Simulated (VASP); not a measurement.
Calculation: PBEsol GGA, VASP's PBE PAW potentials (set 64) (plane waves; VASP).

The input files of a VASP run:

### KPOINTS
```
K-points
0
gamma
  9 9 5
0 0 0
```

### POSCAR
```
AlN
1
    1.5084747686    -2.6127549355     0.0000000000
    1.5084747686     2.6127549355     0.0000000000
    0.0000000000     0.0000000000     4.8294909079
Al N
2 2
Direct
  0.6666670000   0.3333330000   0.5000242274
  0.3333330000   0.6666670000   0.0000242274
  0.6666670000   0.3333330000   0.8819757726
  0.3333330000   0.6666670000   0.3819757726
```

**INCAR**
```
SYSTEM = AlN
PREC = Accurate; ENCUT = 620; LREAL = .FALSE.
LASPH = .TRUE.
EDIFF = 1E-6; NELM = 100; ALGO = Normal
ISMEAR = 0; SIGMA = 0.05
GGA = PS
IBRION = 2; NSW = 40; ISIF = 4
EDIFFG = -0.005
LWAVE = .FALSE.; LCHARG = .FALSE.
```

POTCAR, in this order: Al N (PBE.64 set). Program: vasp_std.

The run wrote:

OSZICAR:
```
       N       E                     dE             d eps       ncg     rms          rms(c)
DAV:   1     0.594780673903E+02    0.59478E+02   -0.86016E+03   864   0.139E+03
DAV:   2    -0.315894036920E+02   -0.91067E+02   -0.83709E+02  1244   0.266E+02
DAV:   3    -0.358869276692E+02   -0.42975E+01   -0.42777E+01  1144   0.621E+01
DAV:   4    -0.359212520986E+02   -0.34324E-01   -0.34317E-01   984   0.636E+00
DAV:   5    -0.359216905895E+02   -0.43849E-03   -0.43848E-03  1128   0.714E-01    0.124E+01
DAV:   6    -0.311497191586E+02    0.47720E+01   -0.15352E+01  1052   0.326E+01    0.449E+00
DAV:   7    -0.311002644064E+02    0.49455E-01   -0.70628E-01   992   0.727E+00    0.297E+00
DAV:   8    -0.310680777740E+02    0.32187E-01   -0.75635E-02   996   0.299E+00    0.419E-01
DAV:   9    -0.310638014035E+02    0.42764E-02   -0.16538E-02  1104   0.101E+00    0.233E-01
DAV:  10    -0.310640739423E+02   -0.27254E-03   -0.11649E-03  1020   0.297E-01    0.151E-01
DAV:  11    -0.310639943963E+02    0.79546E-04   -0.20933E-04   996   0.125E-01    0.253E-02
DAV:  12    -0.310639944346E+02   -0.38272E-07   -0.34696E-06  1028   0.211E-02
   1 F= -.31063994E+02 E0= -.31063994E+02  d E =-.310640E+02
       N       E                     dE             d eps       ncg     rms          rms(c)
DAV:   1    -0.310659643139E+02   -0.19699E-02   -0.79562E-02   864   0.273E+00    0.158E-01
DAV:   2    -0.310654139536E+02    0.55036E-03   -0.73789E-04  1088   0.270E-01    0.886E-02
DAV:   3    -0.310651339295E+02    0.28002E-03   -0.43547E-04  1068   0.188E-01    0.564E-03
DAV:   4    -0.310651364515E+02   -0.25220E-05   -0.29384E-05   948   0.542E-02    0.459E-03
DAV:   5    -0.310651363476E+02    0.10395E-06   -0.38673E-07   580   0.674E-03
   2 F= -.31065136E+02 E0= -.31065136E+02  d E =-.114191E-02
       N       E                     dE             d eps       ncg     rms          rms(c)
DAV:   1    -0.310656820427E+02   -0.54559E-03   -0.32295E-02   864   0.174E+00    0.100E-01
DAV:   2    -0.310654586026E+02    0.22344E-03   -0.30033E-04  1092   0.173E-01    0.564E-02
DAV:   3    -0.310653447719E+02    0.11383E-03   -0.17662E-04  1068   0.120E-01    0.361E-03
DAV:   4    -0.310653457782E+02   -0.10063E-05   -0.11933E-05   944   0.346E-02    0.297E-03
DAV:   5    -0.310653457316E+02    0.46654E-07   -0.17973E-07   452   0.460E-03
   3 F= -.31065346E+02 E0= -.31065346E+02  d E =-.135130E-02
       N       E                     dE             d eps       ncg     rms          rms(c)
DAV:   1    -0.310657501684E+02   -0.40439E-03   -0.10143E-01   864   0.298E+00    0.505E-02
DAV:   2    -0.310658261840E+02   -0.76016E-04   -0.13428E-03  1020   0.333E-01    0.325E-02
DAV:   3    -0.310657912580E+02    0.34926E-04   -0.34688E-05  1040   0.656E-02    0.144E-02
DAV:   4    -0.310657864177E+02    0.48403E-05   -0.29642E-05  1044   0.485E-02    0.519E-03
DAV:   5    -0.310657863879E+02    0.29826E-07   -0.26628E-06   748   0.173E-02
   4 F= -.31065786E+02 E0= -.31065786E+02  d E =-.440656E-03
       N       E                     dE             d eps       ncg     rms          rms(c)
DAV:   1    -0.310657878461E+02   -0.14284E-05   -0.33385E-04   864   0.170E-01    0.275E-03
DAV:   2    -0.310657880883E+02   -0.24222E-06   -0.43089E-06   956   0.188E-02
   5 F= -.31065788E+02 E0= -.31065788E+02  d E =-.442357E-03
```

**OUTCAR**
```
------------------------ aborting loop because EDIFF is reached ----------------------------------------
  FORCE on cell =-STRESS in cart. coord.  units (eV):
  Direction    XX          YY          ZZ          XY          YZ          ZX
  --------------------------------------------------------------------------------------
  Total        5.3916310      5.3916310      5.3818309      0.0000000     -0.0000000      0.0000000
  in kB      226.9147190    226.9147176    226.5022679      0.0000000     -0.0000000      0.0000000
  external PRESSURE =     226.7772348 kB  Pullay stress =       0.0000000 kB
  volume of cell :       38.07
      direct lattice vectors                 reciprocal lattice vectors
     1.513100462 -2.620766870  0.000000000     0.330447325 -0.190783853  0.000000000
     1.513100462  2.620766870 -0.000000000     0.330447325  0.190783853 -0.000000000
     0.000000000  0.000000000  4.800007610     0.000000000  0.000000000  0.208333003
  FREE ENERGIE OF THE ION-ELECTRON SYSTEM (eV)
  ---------------------------------------------------
  free  energy   TOTEN  =       -31.0657880883 eV

  energy  without entropy=      -31.0657880883  energy(sigma->0) =      -31.06578809

 reached required accuracy - stopping structural energy minimisation
```
(Selected blocks of OUTCAR.)

CONTCAR:
```
AlN
   1.00000000000000
     1.5131004624163356   -2.6207668700602480    0.0000000000000000
     1.5131004624163356    2.6207668700602480   -0.0000000000000000
     0.0000000000000000    0.0000000000000000    4.8000076099299331
  Al              N
     2     2
Direct
     0.6666669999999968    0.3333330000000032    0.4986506578121698
     0.3333330000000032    0.6666669999999968    0.9986506578121698
     0.6666669999999968    0.3333330000000032    0.8833493421878281
     0.3333330000000032    0.6666669999999968    0.3833493421878281
```

### OUTCAR
```
 val. band max:        7.0750886372   @ k =   0.0000   0.0000   0.0000

 cond. band min:      11.9683977993   @ k =   0.0000   0.0000   0.0000


 Fermi energy:         7.3337521050

 k-point     1 :       0.0000    0.0000    0.0000
  band No.  band energies     occupation
      1      -8.7598      2.00000
      2      -6.2273      2.00000
      3       0.5390      2.00000
      4       6.0181      2.00000
      5       6.0181      2.00000
      6       6.7198      2.00000
      7       6.7198      2.00000
      8       7.0751      2.00000
      9      11.9684      0.00000
     10      14.3051      0.00000
     11      18.3488      0.00000
     12      18.6049      0.00000

 k-point     2 :       0.1111    0.0000    0.0000
  band No.  band energies     occupation
      1      -8.5850      2.00000
      2      -6.1291      2.00000
      3       0.7391      2.00000
      4       5.2784      2.00000
      5       5.8016      2.00000
      6       6.0525      2.00000
      7       6.7027      2.00000
      8       6.9956      2.00000
      9      12.6281      0.00000
     10      14.9106      0.00000
     11      17.4291      0.00000
     12      17.6983      0.00000

 k-point     3 :       0.2222   -0.0000    0.0000
  band No.  band energies     occupation
      1      -8.0857      2.00000
      2      -5.8830      2.00000
      3       1.3209      2.00000
      4       3.6887      2.00000
      5       4.7599      2.00000
      6       5.3644      2.00000
      7       6.5833      2.00000
      8       6.7011      2.00000
      9      13.6296      0.00000
     10      15.2318      0.00000
     11      15.7337      0.00000
     12      17.4826      0.00000

 k-point     4 :       0.3333    0.0000    0.0000
  band No.  band energies     occupation
      1      -7.3560      2.00000
      2      -5.6496      2.00000
      3       2.1248      2.00000
      4       2.2505      2.00000
      5       3.5080      2.00000
      6       4.9622      2.00000
...
```

The compound is AlN in the wurtzite structure. This cell is one point of a volume scan, at 0.91 of the reference volume. Symmetry was kept, so distortions that lower it aren't found.
